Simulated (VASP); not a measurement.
**Ni: a series in biaxial strain in the (111) plane**

Wanted: the elastic response of Ni to biaxial strain in the (111) plane, with a fit that predicts a row left out.

Calculated with VASP 6.6.1; r2SCAN, spin-polarised from a ferromagnetic start (one magnetic atom a cell); plane waves and PAW (Ni), in the first sound run; inputs show where later runs differ.

### 1. The structure

It takes space group Fm-3m (No. 225, cubic). The conventional cell has a = 3.520 Å, b = 3.520 Å, c = 3.520 Å, α = 90.00°, β = 90.00°, γ = 90.00°. Nearest to Ni lie 12 Ni at 2.49 Å.

As a file:

```cif
data_structure
_symmetry_space_group_name_H-M 'P 1'
_symmetry_Int_Tables_number 1
_cell_length_a 2.4890
_cell_length_b 2.4890
_cell_length_c 2.4890
_cell_angle_alpha 60.000
_cell_angle_beta 60.000
_cell_angle_gamma 60.000
_cell_volume 10.90
loop_
_atom_site_label
_atom_site_type_symbol
_atom_site_fract_x
_atom_site_fract_y
_atom_site_fract_z
_atom_site_occupancy
Ni1 Ni 0.00000 0.00000 0.00000 1
```

### 2. Relax the crystal, r2SCAN

The series starts from the cell that this level prefers, so that zero strain is near zero stress.

This step took 2 runs in a row; the last is shown.

Level: r2SCAN, spin-polarised from a ferromagnetic start (one magnetic atom a cell); plane waves and PAW (Ni).

INCAR reads:

```
SYSTEM = Ni
PREC = Accurate
ENCUT = 450
EDIFF = 1E-07
NELM = 120
ISMEAR = 1
SIGMA = 0.15
LREAL = .FALSE.
ALGO = Normal
METAGGA = R2SCAN
LASPH = .TRUE.
NBANDS = 12
ISPIN = 2
MAGMOM = 1.6
LMAXMIX = 4
LORBIT = 11
LWAVE = .FALSE.
LCHARG = .FALSE.
KPAR = 8
IBRION = 2
NSW = 40
ISIF = 3
EDIFFG = -0.005
POTIM = 0.4
```

POSCAR reads:

```
Ni
1.0
    0.0000000000      1.7395418907      1.7395418907
    1.7395418907      0.0000000000      1.7395418907
    1.7395418907      1.7395418907      0.0000000000
Ni
1
Direct
    0.0000000000      0.0000000000      0.0000000000
```

KPOINTS reads:

```
Automatic mesh
0
Gamma
29 29 29
0 0 0
```

Potentials, in the order of the species: Ni (PBE family, release 64).

Launch:

```console
$ mpirun -np 8 vasp_std
```

The program printed:

```text
[banner, memory and clock lines left out]
running    8 mpi-ranks, on    1 nodes
[...]
|                                                                             |
|           W    W    AA    RRRRR   N    N  II  N    N   GGGG   !!!           |
|           W    W   A  A   R    R  NN   N  II  NN   N  G    G  !!!           |
|           W    W  A    A  R    R  N N  N  II  N N  N  G       !!!           |
|           W WW W  AAAAAA  RRRRR   N  N N  II  N  N N  G  GGG   !            |
|           WW  WW  A    A  R   R   N   NN  II  N   NN  G    G                |
|           W    W  A    A  R    R  N    N  II  N    N   GGGG   !!!           |
|                                                                             |
|     For optimal performance we recommend to set                             |
|       NCORE = 2 up to number-of-cores-per-socket                            |
|     NCORE specifies how many cores store one orbital (NPAR=cpu/NCORE).      |
|     This setting can greatly improve the performance of VASP for DFT.       |
[...]
DAV:   9    -0.119430726514E+02    0.44034E-07   -0.53629E-10 17344   0.213E-04
   2 F= -.11943073E+02 E0= -.11943259E+02  d E =0.193148E-05  mag=     0.7252
 trial-energy change:    0.000002  1 .order   -0.000002   -0.000014    0.000010
 step:   0.3573(harm=  0.5877)  dis= 0.00000  next Energy=   -11.943077 (dE=-0.237E-05)
[...]
N       E                     dE             d eps       ncg     rms          rms(c)
DAV:   1    -0.119431971598E+02   -0.12446E-03   -0.16748E-03 42200   0.586E-01    0.935E-02
DAV:   2    -0.119431091141E+02    0.88046E-04   -0.15713E-03 42696   0.490E-01    0.513E-02
DAV:   3    -0.119430767823E+02    0.32332E-04   -0.22797E-04 41728   0.191E-01    0.177E-02
DAV:   4    -0.119430758078E+02    0.97446E-06   -0.45379E-06 35640   0.146E-02    0.798E-03
DAV:   5    -0.119430760250E+02   -0.21720E-06   -0.10569E-06 44344   0.102E-02    0.256E-03
DAV:   6    -0.119430762300E+02   -0.20493E-06   -0.36176E-08 18844   0.262E-03    0.988E-04
DAV:   7    -0.119430766470E+02   -0.41706E-06   -0.14409E-08 17440   0.156E-03    0.319E-04
DAV:   8    -0.119430765834E+02    0.63566E-07   -0.12880E-09 17144   0.360E-04
   3 F= -.11943077E+02 E0= -.11943265E+02  d E =-.200056E-05  mag=     0.7256
[...]
reached required accuracy - stopping structural energy minimisation
```

The job ended after 3.3 min (8 MPI ranks of AMD EPYC 7R43, shared host; peak memory 1.6 GiB).

The logs omit lines about the potential files and the build; timing stands in the text.

Parts of OUTCAR (step 2):

```text
  Total       -0.0042634     -0.0042634     -0.0042634     -0.0000000      0.0000000     -0.0000000
  in kB       -0.6491248     -0.6491248     -0.6491248     -0.0000000      0.0000000     -0.0000000
  external PRESSURE =      -0.6491248 kB  Pullay stress =       0.0000000 kB

 POSITION                                       TOTAL-FORCE (eV/Angst)
 -----------------------------------------------------------------------------------
      0.00000      0.00000      0.00000         0.000000      0.000000     -0.000000
 -----------------------------------------------------------------------------------
    total drift:                                0.000000     -0.000000      0.000000

  FREE ENERGIE OF THE ION-ELECTRON SYSTEM (eV)
  ---------------------------------------------------
  free  energy   TOTEN  =       -11.9430765834 eV

  energy  without entropy=      -11.9436405609  energy(sigma->0) =      -11.94326458

 reached required accuracy - stopping structural energy minimisation

 magnetization (x)
# of ion       s       p       d       tot
------------------------------------------
    1       -0.010  -0.043   0.798   0.744

[... 3 further parts left out ...]
[key lines of the parts left out:]
E-fermi :   9.8078
```

Numbers from this step:

| Quantity | Value |
| --- | --- |
| energy(sigma→0) of the program | -11.9433 eV |
| stress, compression positive | -0.06 along [111], -0.06 across it (mean), GPa |
| volume | 10.523 Å³ |
| ionic steps | 3 |

### 3. Strain along the normal, r2SCAN

One member in full: the plane is strained by -1.5 %, and the strain along the normal is moved by secant steps until the normal stress is under 0.012 GPa or five steps are spent; the atoms relax at each step.

This step took 3 runs, each at a new trial strain with the atoms of the one before; the last is shown.

Level: r2SCAN, spin-polarised from a ferromagnetic start (one magnetic atom a cell); plane waves and PAW (Ni).

INCAR: that of step 2 with these lines changed.

```diff
@@ -18,7 +18,7 @@
 LCHARG = .FALSE.
-KPAR = 8
-IBRION = 2
-NSW = 40
-ISIF = 3
-EDIFFG = -0.005
-POTIM = 0.4
+KPAR = 2
+IBRION = 1
+NSW = 25
+ISIF = 2
+EDIFFG = -0.004
+POTIM = 0.3
```

POSCAR reads:

```
Ni
1.0
    0.0275619700      1.7407483230      1.7407483230
    1.7407483230      0.0275619700      1.7407483230
    1.7407483230      1.7407483230      0.0275619700
Ni
1
Direct
    0.0000000000      0.0000000000      0.0000000000
```

KPOINTS is that of step 2.

Launch:

```console
$ mpirun -np 2 vasp_std
```

The program printed:

```text
[banner, memory and clock lines left out]
running    2 mpi-ranks, on    1 nodes
[...]
[... a notice as in an earlier step ...]

 LDA part: xc-table for (None), standard interpolation
 POSCAR, INCAR and KPOINTS ok, starting setup
[...]
entering main loop
       N       E                     dE             d eps       ncg     rms          rms(c)
DAV:   1     0.222171206920E+02    0.22217E+02   -0.42328E+03112584   0.100E+03
DAV:   2    -0.130060776620E+02   -0.35223E+02   -0.32978E+02116284   0.169E+02
DAV:   3    -0.140980666782E+02   -0.10920E+01   -0.10857E+01124676   0.336E+01
DAV:   4    -0.141069379798E+02   -0.88713E-02   -0.88693E-02126540   0.268E+00
[...]
DAV:  13    -0.119355524378E+02    0.26140E-05   -0.65073E-06135956   0.291E-02    0.866E-03
DAV:  14    -0.119355529293E+02   -0.49152E-06   -0.33214E-06144108   0.228E-02    0.182E-03
DAV:  15    -0.119355528412E+02    0.88192E-07   -0.58366E-08 87336   0.262E-03
   1 F= -.11935553E+02 E0= -.11935667E+02  d E =-.119356E+02  mag=     0.7112
 BRION: g(F)=  0.301E-61 g(S)=  0.000E+00
 reached required accuracy - stopping structural energy minimisation
```

Run time: 19 min. Hardware: 2 MPI ranks; peak memory 0.79 GiB; 37 min of CPU time.

OUTCAR, selected parts (step 3):

```text
  Total        0.3180792      0.3180792      0.3180792     -0.1591504     -0.1591504     -0.1591504
  in kB       49.4818547     49.4818547     49.4818547    -24.7581690    -24.7581690    -24.7581690
  external PRESSURE =      49.4818547 kB  Pullay stress =       0.0000000 kB

 POSITION                                       TOTAL-FORCE (eV/Angst)
 -----------------------------------------------------------------------------------
      0.00000      0.00000      0.00000         0.000000      0.000000      0.000000
 -----------------------------------------------------------------------------------
    total drift:                                0.000000     -0.000000      0.000000

  FREE ENERGIE OF THE ION-ELECTRON SYSTEM (eV)
  ---------------------------------------------------
  free  energy   TOTEN  =       -11.9355528412 eV

  energy  without entropy=      -11.9358956764  energy(sigma->0) =      -11.93566712

 magnetization (x)
# of ion       s       p       d       tot
------------------------------------------
    1       -0.010  -0.044   0.780   0.727

[... 1 part as in an earlier step ...]

[... 3 further parts left out ...]
[key lines of the parts left out:]
E-fermi :  10.1173
```

Read from the output:

```
energy(sigma→0) of the program : -11.9357 eV
stress, compression positive   : 0.00 along [111], 7.42 across it (mean), GPa
ionic steps                    : 1
```

### 4. All members

The other members went through these steps as far as the tables show, with the same cutoff and, step by step, the same mesh; 23 runs are not shown, of which 4 ended short or failed. The session took 16 core hours (wall time by ranks) on a shared machine.

```tsv
in-plane strain (%)	strain along the normal (%)	in-plane stress, tension positive (GPa)	energy above the unstrained row (meV/atom)
-2.000	1.181	-10.211	13.496
-1.500	0.877	-7.424	7.572
-1.000	0.573	-4.794	3.403
-0.500	0.273	-2.302	0.914
0	-0.019	0.058	0.000
```

Slopes at zero strain, from cubics through all rows: strain ratio -0.572, stress over strain 460 GPa.

### 5. What came out

```yaml
ratio_of_normal_to_in_plane_strain: -0.572
biaxial_modulus: 460 GPa
```

As a check, the curvature of the energy gives 438 GPa for the same modulus (energy per volume = M × strain²), 5 % from the slope of the stress. The energy also has a linear term worth 0.26 GPa that the stress column lacks, a mark of the finite basis or of the smearing. These are static values: temperature and zero-point motion are left out. In a metal the slopes also depend on mesh and smearing, which were held through the series.

[Lines on the potential files, build, host, timing and source positions are cut from VASP's logs without a mark.]

[Logs are printed without paths, hosts, clocks, repeated set-up lines and the standing remarks that a program may print on its own settings, such as how far it seeks lower states.]

[Hosts, paths, dates, database ids (printed as entryN), source tags and the programs' standing remarks are cut or masked in the printed files.]

[In band tables of VASP the shares of atoms and orbitals are scaled to a sum of 1 inside the atoms' spheres.]
